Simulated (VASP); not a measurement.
# NO on Al(100): which site?, part 4 of 8

Which site of Al(100) does NO prefer, and what does it do to the work function?

VASP 6.6.1, plane waves and PAW; the level of theory is named at each step.

So far. Step 4 (Surface relaxation): The run ended after 9 ionic steps, 0.058 eV below its first step, once the forces on the free atoms met EDIFFG = -0.03. Step 5 (Potential and states of the slab): The vacuum level lies 4.16 eV above the Fermi level at the upper face; both faces agree, as the slab has next to no dipole.

## (6) The free molecule

This step: PBE, spin-polarised, with small moments to start from; plane waves and PAW (N, O) (VASP 6.6.1).

System of this step: NO. The cell holds 2 atoms: 1 N and 1 O. Its edges and angles: a = 11.000 Å, b = 11.500 Å, c = 14.000 Å, α = 90.0°, β = 90.0°, γ = 90.0°. Vacuum lies along a, b and c.

The adsorption energy needs the molecule on its own, relaxed in a large box with the same cutoff and functional.

Contents of INCAR:

```
SYSTEM = NO
PREC = Normal
ENCUT = 440
EDIFF = 1E-05
NELM = 120
ISMEAR = 0
SIGMA = 0.01
LREAL = .FALSE.
ALGO = Normal
GGA = PE
NBANDS = 12
ISPIN = 2
MAGMOM = 0.6 0.6
LORBIT = 11
LWAVE = .FALSE.
LCHARG = .FALSE.
NCORE = 4
LASPH = .TRUE.
IBRION = 2
NSW = 30
ISIF = 2
EDIFFG = -0.03
POTIM = 0.4
MAXMIX = 40
ISYM = 0
```

Contents of POSCAR:

```
NO
1.0
   11.0000000000      0.0000000000      0.0000000000
    0.0000000000     11.5000000000      0.0000000000
    0.0000000000      0.0000000000     14.0000000000
N O
1 1
Direct
    0.5000000000      0.5000000000      0.4585714300
    0.5000000000      0.5000000000      0.5414285700
```

Contents of KPOINTS:

```
Automatic mesh
0
Gamma
1 1 1
0 0 0
```

Potentials, in the order of the species: N and O (PBE family, release 64).

Run with:

```
$ mpirun -np 4 vasp_gam
```

Output:

```text
[banner, memory and clock lines left out]
running    4 mpi-ranks, on    1 nodes
 distrk:  each k-point on    4 cores,    1 groups
 distr:  one band on    4 cores,    1 groups

 POSCAR found type information on POSCAR N O
 POSCAR found :  2 types and       2 ions
 LDA part: xc-table for (Slater+PW92), standard interpolation
 POSCAR, INCAR and KPOINTS ok, starting setup
 FFT: planning ... GRIDC
 FFT: planning ... GRID_SOFT
 FFT: planning ... GRID
 WAVECAR not read
 entering main loop
       N       E                     dE             d eps       ncg     rms          rms(c)
DAV:   1     0.119344585415E+03    0.11934E+03   -0.19444E+03    64   0.363E+02
DAV:   2     0.271254451991E+02   -0.92219E+02   -0.91207E+02    84   0.799E+01
DAV:   3    -0.946981198804E+01   -0.36595E+02   -0.36499E+02    60   0.821E+01
DAV:   4    -0.124340781886E+02   -0.29643E+01   -0.29619E+01    72   0.293E+01
DAV:   5    -0.124511845442E+02   -0.17106E-01   -0.17065E-01    60   0.215E+00    0.757E+00
DAV:   6    -0.120975618845E+02    0.35362E+00   -0.13750E+00    48   0.971E+00    0.388E+00
DAV:   7    -0.121815017520E+02   -0.83940E-01   -0.27763E-01    48   0.414E+00    0.207E+00
DAV:   8    -0.122316091474E+02   -0.50107E-01   -0.92829E-02    52   0.195E+00    0.569E-01
DAV:   9    -0.122786743624E+02   -0.47065E-01   -0.91307E-03    52   0.705E-01    0.332E-01
DAV:  10    -0.122983346638E+02   -0.19660E-01   -0.10984E-02    48   0.431E-01    0.487E-01
DAV:  11    -0.122919657999E+02    0.63689E-02   -0.52222E-03    56   0.307E-01    0.302E-01
DAV:  12    -0.122949418515E+02   -0.29761E-02   -0.90765E-03    48   0.339E-01    0.108E-01
DAV:  13    -0.123037820048E+02   -0.88402E-02   -0.49617E-04    48   0.202E-01    0.430E-02
DAV:  14    -0.123079260010E+02   -0.41440E-02   -0.15812E-04    48   0.812E-02    0.201E-02
DAV:  15    -0.123098165786E+02   -0.18906E-02   -0.11645E-04    48   0.566E-02    0.102E-02
DAV:  16    -0.123105153916E+02   -0.69881E-03   -0.50898E-05    48   0.338E-02    0.101E-02
DAV:  17    -0.123109217251E+02   -0.40633E-03   -0.37070E-05    56   0.281E-02    0.962E-03
DAV:  18    -0.123111927354E+02   -0.27101E-03   -0.54756E-05    48   0.313E-02    0.813E-03
DAV:  19    -0.123113331753E+02   -0.14044E-03   -0.10846E-05    56   0.151E-02    0.767E-03
DAV:  20    -0.123114933494E+02   -0.16017E-03   -0.20064E-05    48   0.207E-02    0.842E-03
DAV:  21    -0.123115314135E+02   -0.38064E-04   -0.66355E-06    56   0.127E-02    0.805E-03
DAV:  22    -0.123115531830E+02   -0.21769E-04   -0.96206E-06    48   0.147E-02    0.741E-03
DAV:  23    -0.123115706698E+02   -0.17487E-04   -0.54896E-06    56   0.117E-02    0.740E-03
DAV:  24    -0.123115781172E+02   -0.74474E-05   -0.89517E-06    48   0.142E-02
   1 F= -.12311578E+02 E0= -.12311578E+02  d E =-.123116E+02  mag=     1.0000
 curvature:   0.00 expect dE= 0.000E+00 dE for cont linesearch  0.000E+00
 trial: gam= 0.00000 g(F)=  0.935E-01 g(S)=  0.000E+00 ort = 0.000E+00 (trialstep = 0.100E+01)
 search vector abs. value=  0.935E-01
 bond charge predicted
       N       E                     dE             d eps       ncg     rms          rms(c)
DAV:   1    -0.120959958383E+02    0.21557E+00   -0.20638E+01    56   0.366E+01    0.189E+00
DAV:   2    -0.120063548495E+02    0.89641E-01   -0.39975E-01    48   0.488E+00    0.650E-01
DAV:   3    -0.120569207123E+02   -0.50566E-01   -0.20039E-02    48   0.113E+00    0.343E-01
DAV:   4    -0.120613502989E+02   -0.44296E-02   -0.63728E-02    48   0.133E+00    0.290E-01
DAV:   5    -0.120615142012E+02   -0.16390E-03   -0.32250E-02    48   0.900E-01    0.359E-01
DAV:   6    -0.120743339904E+02   -0.12820E-01   -0.14012E-03    56   0.315E-01    0.330E-01
DAV:   7    -0.120726933558E+02    0.16406E-02   -0.56727E-03    48   0.439E-01    0.302E-01
DAV:   8    -0.120619056524E+02    0.10788E-01   -0.31691E-02    48   0.922E-01    0.338E-01
DAV:   9    -0.120102486815E+02    0.51657E-01   -0.14945E-01    48   0.204E+00    0.897E-01
DAV:  10    -0.120690924865E+02   -0.58844E-01   -0.11380E-02    48   0.885E-01    0.598E-01
DAV:  11    -0.120762337015E+02   -0.71412E-02   -0.11427E-02    48   0.632E-01    0.421E-01
DAV:  12    -0.120795254294E+02   -0.32917E-02   -0.70404E-04    48   0.194E-01    0.377E-01
DAV:  13    -0.120716295709E+02    0.78959E-02   -0.34829E-02    48   0.932E-01    0.274E-01
DAV:  14    -0.120817962124E+02   -0.10167E-01   -0.10526E-03    48   0.319E-01    0.256E-01
DAV:  15    -0.120815335564E+02    0.26266E-03   -0.20172E-03    64   0.219E-01    0.271E-01
DAV:  16    -0.120819949289E+02   -0.46137E-03   -0.11321E-04    48   0.106E-01    0.254E-01
DAV:  17    -0.120779250910E+02    0.40698E-02   -0.12216E-02    48   0.585E-01    0.174E-01
DAV:  18    -0.120819260036E+02   -0.40009E-02   -0.18179E-03    48   0.272E-01    0.114E-01
DAV:  19    -0.120835328339E+02   -0.16068E-02   -0.25813E-04    56   0.100E-01    0.100E-01
DAV:  20    -0.120835474896E+02   -0.14656E-04   -0.78209E-04    48   0.144E-01    0.725E-02
DAV:  21    -0.120831253239E+02    0.42217E-03   -0.14201E-03    56   0.186E-01    0.609E-02
DAV:  22    -0.120830595493E+02    0.65775E-04   -0.13804E-03    56   0.174E-01    0.525E-02
DAV:  23    -0.120833139655E+02   -0.25442E-03   -0.11061E-03    56   0.154E-01    0.397E-02
DAV:  24    -0.120834581925E+02   -0.14423E-03   -0.97289E-04    48   0.146E-01    0.361E-02
DAV:  25    -0.120836713401E+02   -0.21315E-03   -0.73732E-04    48   0.129E-01    0.362E-02
DAV:  26    -0.120841604977E+02   -0.48916E-03   -0.12657E-04    56   0.692E-02    0.300E-02
DAV:  27    -0.120842679320E+02   -0.10743E-03   -0.75029E-05    48   0.695E-02    0.251E-02
DAV:  28    -0.120842105897E+02    0.57342E-04   -0.57583E-05    48   0.409E-02    0.258E-02
DAV:  29    -0.120840915852E+02    0.11900E-03   -0.15734E-04    48   0.636E-02    0.270E-02
DAV:  30    -0.120838705446E+02    0.22104E-03   -0.37847E-04    48   0.978E-02    0.325E-02
DAV:  31    -0.120842832954E+02   -0.41275E-03   -0.91124E-05    48   0.785E-02    0.246E-02
DAV:  32    -0.120842838321E+02   -0.53674E-06   -0.29549E-06    48   0.161E-02
   2 F= -.12084284E+02 E0= -.12084284E+02  d E =0.227294E+00  mag=     0.9999
 trial-energy change:    0.227294  1 .order    0.194110   -0.093474    0.481694
 step:   0.1247(harm=  0.1625)  dis= 0.00530  next Energy=   -12.317343 (dE=-0.576E-02)
 bond charge predicted
       N       E                     dE             d eps       ncg     rms          rms(c)
DAV:   1    -0.123169946656E+02   -0.23271E+00   -0.15665E+01    56   0.319E+01    0.173E+00
DAV:   2    -0.120380105851E+02    0.27898E+00   -0.17129E+00    48   0.783E+00    0.250E+00
DAV:   3    -0.120463947337E+02   -0.83841E-02   -0.31762E+00    48   0.955E+00    0.142E+00
DAV:   4    -0.122808695332E+02   -0.23447E+00   -0.39501E-01    48   0.381E+00    0.492E-01
DAV:   5    -0.123146839503E+02   -0.33814E-01   -0.56300E-03    48   0.629E-01    0.217E-01
DAV:   6    -0.122673239933E+02    0.47360E-01   -0.16364E-01    56   0.214E+00    0.711E-01
DAV:   7    -0.123047033534E+02   -0.37379E-01   -0.42750E-02    48   0.127E+00    0.646E-01
DAV:   8    -0.122989841026E+02    0.57193E-02   -0.36295E-02    48   0.101E+00    0.509E-01
DAV:   9    -0.123037422728E+02   -0.47582E-02   -0.47963E-02    48   0.118E+00    0.503E-01
DAV:  10    -0.122823185300E+02    0.21424E-01   -0.57825E-02    60   0.132E+00    0.933E-01
DAV:  11    -0.122910192689E+02   -0.87007E-02   -0.84548E-03    56   0.524E-01    0.104E+00
DAV:  12    -0.122915208567E+02   -0.50159E-03   -0.16075E-03    52   0.227E-01    0.115E+00
DAV:  13    -0.122918101558E+02   -0.28930E-03   -0.22034E-04    48   0.940E-02    0.119E+00
DAV:  14    -0.122944675692E+02   -0.26574E-02   -0.22306E-04    48   0.104E-01    0.114E+00
DAV:  15    -0.122982759961E+02   -0.38084E-02   -0.20690E-03    56   0.261E-01    0.103E+00
DAV:  16    -0.122928832497E+02    0.53927E-02   -0.15468E-03    48   0.269E-01    0.118E+00
DAV:  17    -0.122889385905E+02    0.39447E-02   -0.20320E-03    48   0.254E-01    0.126E+00
DAV:  18    -0.122894917303E+02   -0.55314E-03   -0.17050E-04    56   0.784E-02    0.127E+00
DAV:  19    -0.122888177058E+02    0.67402E-03   -0.90510E-05    56   0.528E-02    0.129E+00
DAV:  20    -0.122859983562E+02    0.28193E-02   -0.29794E-04    56   0.111E-01    0.136E+00
DAV:  21    -0.122866830929E+02   -0.68474E-03   -0.30777E-05    56   0.374E-02    0.136E+00
DAV:  22    -0.122940425612E+02   -0.73595E-02   -0.42191E-03    56   0.391E-01    0.119E+00
DAV:  23    -0.122923469054E+02    0.16957E-02   -0.16608E-04    48   0.110E-01    0.122E+00
DAV:  24    -0.122945756921E+02   -0.22288E-02   -0.12738E-04    56   0.824E-02    0.116E+00
DAV:  25    -0.122910918359E+02    0.34839E-02   -0.18506E-03    56   0.240E-01    0.122E+00
DAV:  26    -0.122872486453E+02    0.38432E-02   -0.21721E-03    48   0.261E-01    0.130E+00
DAV:  27    -0.122844589562E+02    0.27897E-02   -0.17919E-03    56   0.223E-01    0.135E+00
DAV:  28    -0.122997537404E+02   -0.15295E-01   -0.66241E-03    60   0.569E-01    0.980E-01
DAV:  29    -0.123035234873E+02   -0.37697E-02   -0.68238E-04    52   0.201E-01    0.821E-01
DAV:  30    -0.123065676732E+02   -0.30442E-02   -0.38154E-04    48   0.149E-01    0.691E-01
DAV:  31    -0.123123420867E+02   -0.57744E-02   -0.12676E-03    56   0.282E-01    0.451E-01
DAV:  32    -0.123094508798E+02    0.28912E-02   -0.34079E-03    48   0.308E-01    0.462E-01
DAV:  33    -0.123149474239E+02   -0.54965E-02   -0.78284E-04    48   0.248E-01    0.301E-01
DAV:  34    -0.123170373628E+02   -0.20899E-02   -0.17422E-03    48   0.319E-01    0.777E-02
DAV:  35    -0.123164097032E+02    0.62766E-03   -0.62305E-04    52   0.187E-01    0.150E-01
DAV:  36    -0.123159945322E+02    0.41517E-03   -0.19117E-04    52   0.781E-02    0.191E-01
DAV:  37    -0.123166443127E+02   -0.64978E-03   -0.77898E-04    48   0.162E-01    0.818E-02
DAV:  38    -0.123172866209E+02   -0.64231E-03   -0.14521E-04    48   0.851E-02    0.440E-02
DAV:  39    -0.123175667010E+02   -0.28008E-03   -0.20410E-05    48   0.431E-02    0.216E-02
DAV:  40    -0.123176369666E+02   -0.70266E-04   -0.54398E-05    48   0.569E-02    0.113E-02
DAV:  41    -0.123176400703E+02   -0.31037E-05   -0.16703E-05    60   0.220E-02
   3 F= -.12317640E+02 E0= -.12317640E+02  d E =-.606195E-02  mag=     0.9999
 curvature:  -0.08 expect dE=-0.249E-05 dE for cont linesearch -0.249E-05
 trial: gam= 0.00000 g(F)=  0.307E-04 g(S)=  0.000E+00 ort =-0.169E-02 (trialstep = 0.825E+00)
 search vector abs. value=  0.307E-04
 reached required accuracy - stopping structural energy minimisation
```

The job ended after 92 s (4 MPI ranks of Intel Xeon Platinum 8259CL at 2.50GHz (Skylake/Cascade Lake), shared host; peak memory 1.1 GiB).

From OUTCAR (step 6):

```text
   k-points           NKPTS =      1   k-points in BZ     NKDIM =      1   number of bands    NBANDS=     12

   ENCUT  =  440.0 eV  32.34 Ry    5.69 a.u.  18.81 19.67 23.94*2*pi/ulx,y,z

   NELECT =      11.0000    total number of electrons

 E-fermi :  -4.5425

 spin component 1
 k-point     1 :       0.0000    0.0000    0.0000
  band No.  band energies     occupation
    ...
      2     -16.8870      1.00000
      3     -12.6963      1.00000
      4     -12.6483      1.00000
      5     -11.6290      1.00000
      6      -4.6417      1.00000
      7      -4.3585      0.00000
      8      -0.2659      0.00000
      9       0.4898      0.00000
     10       0.5458      0.00000
     11       0.8271      0.00000
    ...

 spin component 2
 k-point     1 :       0.0000    0.0000    0.0000
  band No.  band energies     occupation
      1     -30.7478      1.00000
      2     -16.1338      1.00000
      3     -12.4047      1.00000
      4     -11.3750      1.00000
      5     -11.1017      1.00000
      6      -3.9685      0.00000
      7      -2.7581      0.00000
      8      -0.1777      0.00000
      9       0.5782      0.00000
     10       0.6093      0.00000
    ...

  Total       -0.4693625     -0.4240427     -0.3989980      0.0419281     -0.0000001      0.0000000
  in kB       -0.4246199     -0.3836203     -0.3609631      0.0379313     -0.0000001      0.0000000
  external PRESSURE =      -0.3897344 kB  Pullay stress =       0.0000000 kB

 POSITION                                       TOTAL-FORCE (eV/Angst)
 -----------------------------------------------------------------------------------
      5.50000      5.75000      6.41470        -0.000000      0.000000      0.019938
      5.50000      5.75000      7.58530         0.000000     -0.000000     -0.019938
 -----------------------------------------------------------------------------------
    total drift:                                0.000000     -0.000000      0.004433

  FREE ENERGIE OF THE ION-ELECTRON SYSTEM (eV)
  ---------------------------------------------------
  free  energy   TOTEN  =       -12.3176400703 eV

  energy  without entropy=      -12.3176400703  energy(sigma->0) =      -12.31764007

 magnetization (x)
# of ion       s       p       d       tot
------------------------------------------
    1        0.010   0.440   0.000   0.450
    2        0.003   0.258   0.000   0.261
--------------------------------------------------
tot          0.013   0.698   0.000   0.711

[... 1 part as in an earlier step ...]

[... 7 further parts left out ...]
```

CONTCAR:

```
NO
   1.00000000000000
    11.0000000000000000    0.0000000000000000    0.0000000000000000
     0.0000000000000000   11.5000000000000000    0.0000000000000000
     0.0000000000000000    0.0000000000000000   14.0000000000000000
  N               O
     1     1
Direct
     0.4999999997559930    0.5000000002683858    0.4581930590186563
     0.5000000002440069    0.4999999997316144    0.5418069409813437
```

Relaxation path:

```csv
step,energy less that of the first step (eV),largest force (eV/Å)
1,0.0000,1.1004
2,0.2273,5.6709
3,-0.0061,0.0199
```

The relaxed structure:

```xyz
2
Lattice="11.0000 0.0000 0.0000 0.0000 11.5000 0.0000 0.0000 0.0000 14.0000" Properties=species:S:1:pos:R:3
N     5.5000    5.7500    6.4147
O     5.5000    5.7500    7.5853
```

This step gave:

```yaml
electronic_cycles: 97
electrons: 11
free_energy_toten: -12.32 eV
moment_of_the_cell_from_the_last_line_of_the_log: 0.9999 μB
gap_between_the_highest_filled_and_lowest_empty_level: 0.2832 eV
```

Spin moment in the PAW sphere by atom:

```csv
atom,spin moment in the PAW sphere (μB)
N1,0.450
O2,0.261
```

The run ended after 3 ionic steps, 0.006 eV below its first step, once the forces on the free atoms met EDIFFG = -0.03.

Energy at zero smearing: -12.31764 eV.

[end of part 4 of 8]

[Lines on the potential files, build, host, timing and source positions are cut from VASP's logs without a mark.]

[Logs are printed without paths, hosts, clocks, repeated set-up lines and the standing remarks that a program may print on its own settings, such as how far it seeks lower states.]

[Hosts, paths, dates, database ids (printed as entryN), source tags and the programs' standing remarks are cut or masked in the printed files.]

[Runs that stopped without an error message from VASP are left out.]

[In band tables of VASP the shares of atoms and orbitals are scaled to a sum of 1 inside the atoms' spheres.]
